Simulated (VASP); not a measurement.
# Si (a cell with a defect) in VASP: relaxation of the atoms with PBE

Aim: the relaxation of the atoms of Si (a cell with a defect) with PBE.

All numbers are computed with VASP 6.6.1; they aren't measurements. Logs are shortened: lines on timing, memory, paths and dates and some standing lists are left out, and cuts for length are marked.

## Step 1: The cell of the first run

The cell holds a defect, 63 atoms: a = 10.860 Å, b = 10.860 Å, c = 10.860 Å, α = 90.00°, β = 90.00°, γ = 90.00°.

## Step 2: Relaxation of the atoms, PBE

The input, INCAR:

```
SYSTEM = Si
  PREC = Accurate
  ENCUT = 520
  EDIFF = 1E-6
  ISMEAR = -1
  SIGMA = 0.05
  LREAL = Auto
  LASPH = .TRUE.
  NELM = 80
  ALGO = Normal
  ISIF = 2
  LWAVE = .FALSE.
  LCHARG = .FALSE.
  GGA = PE
  IBRION = 2
  NSW = 80
  EDIFFG = -0.03
  NCORE = 4
```

The input, KPOINTS:

```
regular mesh
0
G
  1 1 1
  0 0 0
```

The input, POSCAR:

```
Si
1.0
   10.8600000000      0.0000000000      0.0000000000
    0.0000000000     10.8600000000      0.0000000000
    0.0000000000      0.0000000000     10.8600000000
Si
63
Direct
    0.4972713000     -0.0006002000      0.0013544000
    0.6298055000      0.1257465000      0.1231881000
    0.7499989000      0.2479574000     -0.0013292000
    0.8710011000      0.3753495000      0.1279068000
    0.7469656000      0.0036078000      0.2537796000
    0.8736304000      0.1277770000      0.3714754000
   -0.0053591000      0.0021483000      0.0005379000
    0.1250996000      0.1230199000      0.1266130000
    0.2469536000      0.2456504000      0.0005841000
    0.3748370000      0.3759689000      0.1199634000
    0.5011304000      0.5015959000     -0.0010542000
    0.6238691000      0.6266419000      0.1265416000
    0.7514225000      0.7479509000     -0.0021378000
    0.8775331000      0.8742774000      0.1235200000
    0.2506319000      0.0038863000      0.2495621000
    0.3722976000      0.1231511000      0.3751496000
    0.5022008000      0.2547721000      0.2491460000
    0.6277920000      0.3732021000      0.3795040000
    0.7512727000      0.5046707000      0.2531688000
    0.8752198000      0.6264650000      0.3766440000
    0.5007034000     -0.0016762000      0.4984856000
    0.6267269000      0.1215104000      0.6221563000
    0.7502125000      0.2473760000      0.4964687000
    0.8820496000      0.3680154000      0.6216373000
    0.7478113000      0.0023648000      0.7486893000
    0.8737534000      0.1252718000      0.8743380000
   -0.0045246000      0.5009273000     -0.0037790000
    0.1207542000      0.6243218000      0.1267795000
    0.2543246000      0.7515767000     -0.0009107000
    0.3716417000      0.8753302000      0.1254086000
    0.0026303000      0.2516027000      0.2508971000
    0.1280188000      0.3706748000      0.3759233000
    0.2469971000      0.4955792000      0.2466134000
    0.3763096000      0.6268073000      0.3767453000
    0.6254401000      0.8739321000      0.3760505000
    0.0005132000      0.0003227000      0.5006626000
    0.1253420000      0.1255609000      0.6225997000
    0.2513146000      0.2549320000      0.5008323000
    0.3741912000      0.3709785000      0.6266361000
    0.5020294000      0.4991561000      0.5036031000
    0.6292447000      0.6233240000      0.6263941000
    0.7541639000      0.7504605000      0.4978767000
    0.8733694000      0.8727180000      0.6255048000
    0.2522588000      0.0024366000      0.7545409000
    0.3731243000      0.1269589000      0.8804282000
    0.4930648000      0.2500543000      0.7493755000
    0.6271473000      0.3731220000      0.8782047000
    0.7501015000      0.4998779000      0.7520169000
    0.8716813000      0.6218114000      0.8801962000
   -0.0008803000      0.7523219000      0.2536378000
    0.1194655000      0.8695633000      0.3805105000
    0.0053749000      0.4974826000      0.4995903000
    0.1284370000      0.6297902000      0.6214852000
    0.2523607000      0.7518081000      0.5025974000
    0.3789850000      0.8764706000      0.6254996000
   -0.0008808000      0.2504264000      0.7510514000
    0.1281050000      0.3746536000      0.8719187000
    0.2475395000      0.4973172000      0.7499693000
    0.3766219000      0.6252498000      0.8750528000
    0.5000506000      0.7539781000      0.7531909000
    0.6229426000      0.8732719000      0.8744286000
    0.0038035000      0.7488328000      0.7483232000
    0.1267640000      0.8764799000      0.8747729000
```

Potentials or basis: VASP PAW PBE potentials, release 64 (Si).

The run is started by

```
cat potpaw_PBE.64/Si/POTCAR > POTCAR
mpirun -np 4 vasp_gam > vasp.out
```

OUTCAR:

```text
SYSTEM = Si
   PREC = Accurate
   ENCUT = 520
   EDIFF = 1E-6
   ISMEAR = -1
   LREAL = Auto
   LASPH = .TRUE.
   NELM = 80
   ISIF = 2
   GGA = PE
   IBRION = 2
   NSW = 80
   EDIFFG = -0.03

 ion  position               nearest neighbor table
   1  0.497  0.999  0.001-  45 2.34  30 2.34  61 2.37   2 2.39
   2  0.630  0.126  0.123-   3 2.30   5 2.32   1 2.39  17 2.40
   3  0.750  0.248  0.999-   2 2.30  47 2.31  26 2.32   4 2.37
   4  0.871  0.375  0.128-  19 2.35   3 2.37  31 2.37  27 2.39
   5  0.747  0.004  0.254-   6 2.31   2 2.32  35 2.34  14 2.45
   6  0.874  0.128  0.371-  23 2.31   5 2.31  31 2.34  36 2.40
   7  0.995  0.002  0.001-  14 2.31  26 2.32   8 2.37  63 2.41
   8  0.125  0.123  0.127-  15 2.31   9 2.32  31 2.35   7 2.37
   9  0.247  0.246  0.001-  45 2.29   8 2.32  57 2.36  10 2.37
  10  0.375  0.376  0.120-  11 2.34  33 2.35   9 2.37  17 2.37
  11  0.501  0.502  0.999-  59 2.33  10 2.34  47 2.35  12 2.35
  12  0.624  0.627  0.127-  11 2.35  19 2.36  13 2.37
  13  0.751  0.748  0.998-  49 2.28  61 2.37  12 2.37  14 2.37
  14  0.878  0.874  0.124-   7 2.31  50 2.34  13 2.37   5 2.45
  15  0.251  0.004  0.250-  16 2.30   8 2.31  30 2.34  51 2.49
  16  0.372  0.123  0.375-  15 2.30  21 2.36  38 2.37  17 2.43
  17  0.502  0.255  0.249-  18 2.35  10 2.37   2 2.40  16 2.43
[... 44 lines left out ...]
  62  0.004  0.749  0.748-  53 2.32  63 2.36  43 2.37  49 2.45
  63  0.127  0.876  0.875-  44 2.33  29 2.36  62 2.36   7 2.41

  LATTYP: Found a simple cubic cell.
 ALAT       =    10.8600000000

  Lattice vectors:

 A1 = (  10.8600000000,   0.0000000000,   0.0000000000)
 A2 = (   0.0000000000,  10.8600000000,   0.0000000000)
 A3 = (   0.0000000000,   0.0000000000,  10.8600000000)

Analysis of symmetry for initial positions (statically):
=====================================================================
 Subroutine PRICEL returns:
 Original cell was already a primitive cell.

 Routine SETGRP: Setting up the symmetry group for a
 simple cubic supercell.

 Subroutine GETGRP returns: Found  1 space group operations
 (whereof  1 operations were pure point group operations)
 out of a pool of 48 trial point group operations.

The static configuration has the point symmetry C_1 .

Analysis of symmetry for dynamics (positions and initial velocities):
=====================================================================
 Subroutine PRICEL returns:
 Original cell was already a primitive cell.

 Routine SETGRP: Setting up the symmetry group for a
 simple cubic supercell.

 Subroutine GETGRP returns: Found  1 space group operations
 (whereof  1 operations were pure point group operations)
 out of a pool of 48 trial point group operations.

The dynamic configuration has the point symmetry C_1 .

 Subroutine INISYM returns: Found  1 space group operations
 (whereof  1 operations are pure point group operations),
 and found     1 'primitive' translations

----------------------------------------------------------------------------------------

                                     Primitive cell

  volume of cell :    1280.8241

  direct lattice vectors                    reciprocal lattice vectors
    10.860000000  0.000000000  0.000000000     0.092081031  0.000000000  0.000000000
     0.000000000 10.860000000  0.000000000     0.000000000  0.092081031  0.000000000
     0.000000000  0.000000000 10.860000000     0.000000000  0.000000000  0.092081031

  length of vectors
    10.860000000 10.860000000 10.860000000     0.092081031  0.092081031  0.092081031

  position of ions in fractional coordinates (direct lattice)
     0.497271300  0.999399800  0.001354400
     0.629805500  0.125746500  0.123188100
     0.749998900  0.247957400  0.998670800
     0.871001100  0.375349500  0.127906800
     0.746965600  0.003607800  0.253779600
     0.873630400  0.127777000  0.371475400
[... 55 lines left out ...]
     0.003803500  0.748832800  0.748323200
     0.126764000  0.876479900  0.874772900
[... 87 lines left out ...]

 Subroutine IBZKPT returns following result:
 ===========================================

 Found      1 irreducible k-points:

 Following reciprocal coordinates:
            Coordinates               Weight
  0.000000  0.000000  0.000000      1.000000
   k-points           NKPTS =      1   k-points in BZ     NKDIM =      1   number of bands    NBANDS=    158
   number of dos      NEDOS =    301   number of ions     NIONS =     63
   total plane-waves  NPLWV = 592704
   dimension x,y,z NGX =    84 NGY =   84 NGZ =   84
   dimension x,y,z NGXF=   168 NGYF=  168 NGZF=  168
   ions per type =              63
   NGX,Y,Z   is equivalent  to a cutoff of  12.86, 12.86, 12.86 a.u.
   NGXF,Y,Z  is equivalent  to a cutoff of  25.72, 25.72, 25.72 a.u.
 SYSTEM =  Si
   PREC   = accura    normal or accurate (medium, high low for compatibility)
   ISTART =      0    job   : 0-new  1-cont  2-samecut
   ICHARG =      2    charge: 1-file 2-atom 10-const
   ISPIN  =      1    spin polarized calculation?
   LNONCOLLINEAR =      F non collinear calculations
   LSORBIT =      F    spin-orbit coupling
   LASPH  =      T    aspherical Exc in radial PAW
   ENCUT  =  520.0 eV  38.22 Ry    6.18 a.u.  20.19 20.19 20.19*2*pi/ulx,y,z
   NELM   =     80;   NELMIN=  2; NELMDL= -5     # of ELM steps
   EDIFF  = 0.1E-05   stopping-criterion for ELM
   LREAL  =      T    real-space projection
   EDIFFG = -.3E-01   stopping-criterion for IOM
   NSW    =     80    number of steps for IOM
   IBRION =      2    ionic relax: 0-MD 1-quasi-New 2-CG
   NFREE  =      1    steps in history (QN), initial steepest desc. (CG)
   ISIF   =      2    stress and relaxation
   ISYM   =      2    0-nonsym 1-usesym 2-fastsym
   POTIM  = 0.5000    time-step for ionic-motion
   TEBEG  =    0.0;   TEEND  =   0.0 temperature during run
   PSTRESS=    0.0 pullay stress
   NELECT =     252.0000    total number of electrons
   NUPDOWN=      -1.0000    fix difference up-down
   EMIN   =  10.00;   EMAX   =-10.00  energy-range for DOS
   EFERMI =   0.00;   METHOD = LEGACY
   ISMEAR =    -1;   SIGMA  =   0.05  broadening in eV -4-tet -1-fermi 0-gaus
   EFERMI_NEDOS =   21; number of points for ismear=-14 and -15
   IALGO  =     38    algorithm
   IMIX   =      4    mixing-type and parameters
     AMIX     =   0.40;   BMIX     =  1.00
     AMIX_MAG =   1.60;   BMIX_MAG =  1.00
  volume/ion in A,a.u.               =      20.33       137.20
  Fermi-wavevector in a.u.,A,eV,Ry     =   0.952164  1.799329 12.335269  0.906617
  Thomas-Fermi vector in A             =   2.080702
   LORBIT       =      0    0 simple, 1 ext, 2 COOP (PROOUT), +10 PAW based schemes
   GGA     = PE    functional components
   LHFCALC =     F    Hartree Fock is set to
   AEXX    =    0.0000 exact exchange contribution
   IVDW    =     0    specifies the selected vdW correction
   LEPSILON=     F    determine dielectric tensor
   LRPA    =     F    only Hartree local field effects (RPA)
 conjugate gradient relaxation of ions
 non-spin polarized calculation
  energy-cutoff  :      520.00
  volume of cell :     1280.82
 maximum number of plane-waves:     17229
 NGX is ok and might be reduce to    84
   NGX = 41   NGY = 41   NGZ = 41

--------------------------------------- Ionic step        1  -------------------------------------------

 number of electron     251.9999999 magnetization

 Free energy of the ion-electron system (eV)
  ---------------------------------------------------
  ext. energy  EPLUGINS =         0.00000000
  ---------------------------------------------------
  free energy    TOTEN  =      -330.91827696 eV

  energy without entropy =     -330.68515847  energy(sigma->0) =     -330.80171771

------------------------ aborting loop because EDIFF is reached ----------------------------------------

  FORCE on cell =-STRESS in cart. coord.  units (eV):
  Direction    XX          YY          ZZ          XY          YZ          ZX
  --------------------------------------------------------------------------------------
  -------------------------------------------------------------------------------------
  Total       19.5242282     18.5648814     19.3322159     -0.8591852     -1.6095488      5.6147281
  in kB       24.4227735     23.2227306     24.1825861     -1.0747511     -2.0133777      7.0234393
  external PRESSURE =      23.9426968 kB  Pullay stress =       0.0000000 kB
[... 272 lines left out ...]
  FREE ENERGIE OF THE ION-ELECTRON SYSTEM (eV)
  ---------------------------------------------------
  free  energy   TOTEN  =      -331.9324769585 eV

  energy  without entropy=     -331.6905477827  energy(sigma->0) =     -331.81151237

[... ionic steps 4 to 13 ...]

--------------------------------------- Ionic step       14  -------------------------------------------

 number of electron     251.9999980 magnetization

------------------------ aborting loop because EDIFF is reached ----------------------------------------
[... 189 lines left out ...]
--------------------------------------- Ionic step       16  -------------------------------------------

 number of electron     251.9999979 magnetization

 Free energy of the ion-electron system (eV)
  ---------------------------------------------------
  ext. energy  EPLUGINS =         0.00000000
  ---------------------------------------------------
  free energy    TOTEN  =      -332.06589209 eV

  energy without entropy =     -331.83881210  energy(sigma->0) =     -331.95235209

 E-fermi :   6.2658     XC(G=0):  -9.3377

 val. band max:        5.4167677320   @ k =   0.0000   0.0000   0.0000
 cond. band min:       6.3055319882   @ k =   0.0000   0.0000   0.0000
 fundamental gap:      0.8887642562
 Fermi energy:         6.2658486879

 k-point     1 :       0.0000    0.0000    0.0000
  band No.  band energies     occupation
      1      -6.2099      2.00000
      2      -5.1598      2.00000
      3      -5.1581      2.00000
      4      -5.1502      2.00000
      5      -5.1498      2.00000
      6      -5.1489      2.00000
[... 130 lines left out ...]
    137       6.9140      0.00000
    138       6.9634      0.00000
 [bands above 138 left out]

------------------------ aborting loop because EDIFF is reached ----------------------------------------

  FORCE on cell =-STRESS in cart. coord.  units (eV):
  Direction    XX          YY          ZZ          XY          YZ          ZX
  --------------------------------------------------------------------------------------
  -------------------------------------------------------------------------------------
  Total       15.2433546     15.1126835     15.1217272     -0.0445712     -0.0760486      0.0279307
  in kB       19.0678470     18.9043911     18.9157038     -0.0557540     -0.0951289      0.0349384
  external PRESSURE =      18.9626473 kB  Pullay stress =       0.0000000 kB
[... 78 lines left out ...]
  FREE ENERGIE OF THE ION-ELECTRON SYSTEM (eV)
  ---------------------------------------------------
  free  energy   TOTEN  =      -332.0658920900 eV

  energy  without entropy=     -331.8388120979  energy(sigma->0) =     -331.95235209

 reached required accuracy - stopping structural energy minimisation
```

It took 15 min on 4 MPI ranks of Intel Xeon Platinum 8175M at 2.50GHz (Skylake/Cascade Lake), shared host; peak memory 0.42 GiB.

What came out:

| Quantity | Value |
| --- | --- |
| Free energy | -332.0659 eV |
| Energy gained by relaxing | 18.2 meV/atom |
| Ionic steps | 16 |
| Pressure after relaxing | 1.9 GPa |
| Largest force after relaxing | 0.021 eV/Å |
| Band gap on the k mesh | zero (filled and empty bands touch) |

Forces in eV/Å, atoms in the order of the input:
```
Si   0.004 -0.005  0.005
Si  -0.003 -0.002  0.000
Si   0.004 -0.003 -0.006
Si   0.005  0.003  0.000
Si  -0.005  0.002 -0.003
Si   0.009  0.006 -0.011
Si  -0.001 -0.007  0.004
Si   0.002 -0.011  0.012
Si   0.002  0.011  0.011
Si   0.004  0.005  0.001
Si  -0.002  0.002  0.008
Si  -0.003 -0.009  0.004
Si   0.002 -0.001 -0.003
Si   0.000  0.001  0.006
Si   0.001 -0.021 -0.002
Si   0.007  0.001 -0.003
Si   0.001  0.007  0.003
Si  -0.010  0.010 -0.004
Si  -0.008  0.005  0.008
Si   0.000 -0.003 -0.001
Si   0.000 -0.003 -0.002
Si  -0.006 -0.002 -0.007
Si  -0.012 -0.001  0.006
Si  -0.009 -0.004  0.002
Si  -0.002 -0.001 -0.002
Si  -0.016 -0.006 -0.001
Si  -0.003  0.008 -0.002
Si   0.007  0.003 -0.001
Si  -0.003 -0.002  0.016
Si   0.004 -0.004  0.002
Si   0.013  0.000  0.000
Si   0.002  0.000 -0.012
Si  -0.009  0.000 -0.009
Si   0.007 -0.003 -0.007
Si  -0.009  0.002 -0.003
Si  -0.010 -0.008  0.002
Si   0.003 -0.006  0.001
Si   0.002  0.001  0.001
Si   0.014  0.006  0.003
Si   0.005 -0.003 -0.009
Si  -0.002 -0.002 -0.001
Si  -0.011  0.000 -0.008
Si   0.013 -0.008  0.005
Si  -0.001 -0.002  0.000
Si  -0.001  0.003  0.005
Si   0.002  0.008 -0.002
Si  -0.014  0.005  0.002
Si   0.007 -0.001  0.009
Si   0.000 -0.002 -0.009
Si   0.001 -0.001 -0.004
Si   0.008 -0.008 -0.002
Si   0.010  0.009  0.003
Si  -0.004  0.005  0.010
Si   0.007  0.009 -0.005
Si  -0.002  0.002  0.008
Si   0.001  0.003 -0.002
Si  -0.005 -0.002  0.005
Si   0.003  0.015 -0.014
Si   0.000 -0.006  0.003
Si  -0.003 -0.003 -0.008
Si   0.005  0.009 -0.005
Si   0.009  0.006  0.004
Si  -0.011 -0.007  0.003
```

Step by step:
```tsv
step	energy change (eV)	largest force (eV/Å)	pressure (GPa)
1	0.0000	1.3995	2.39
2	-1.0136	0.4128	2.14
3	-1.0142	0.4006	2.13
4	-1.0830	0.1512	2.11
5	-1.0904	0.2159	2.10
6	-1.1096	0.1352	2.08
7	-1.1151	0.1513	2.07
8	-1.1275	0.1280	2.05
9	-1.1310	0.1153	2.04
10	-1.1381	0.0787	2.01
11	-1.1391	0.0837	1.99
12	-1.1437	0.0410	1.96
13	-1.1441	0.0474	1.95
14	-1.1463	0.0356	1.92
15	-1.1464	0.0361	1.91
16	-1.1476	0.0214	1.90
```

Levels at points of the mesh, in eV from the Fermi level:
| k point | band 123 | band 124 | band 125 | band 126 | band 127 | band 128 |
| --- | --- | --- | --- | --- | --- | --- |
| (0.00, 0.00, 0.00) | -0.85 | -0.85 | -0.85 | 0.04 | 0.04 | 0.04 |

Caveat: the k points lie up to 0.58 Å⁻¹ apart.

The gap in the log of VASP goes by the Fermi energy; the results here count the filled bands.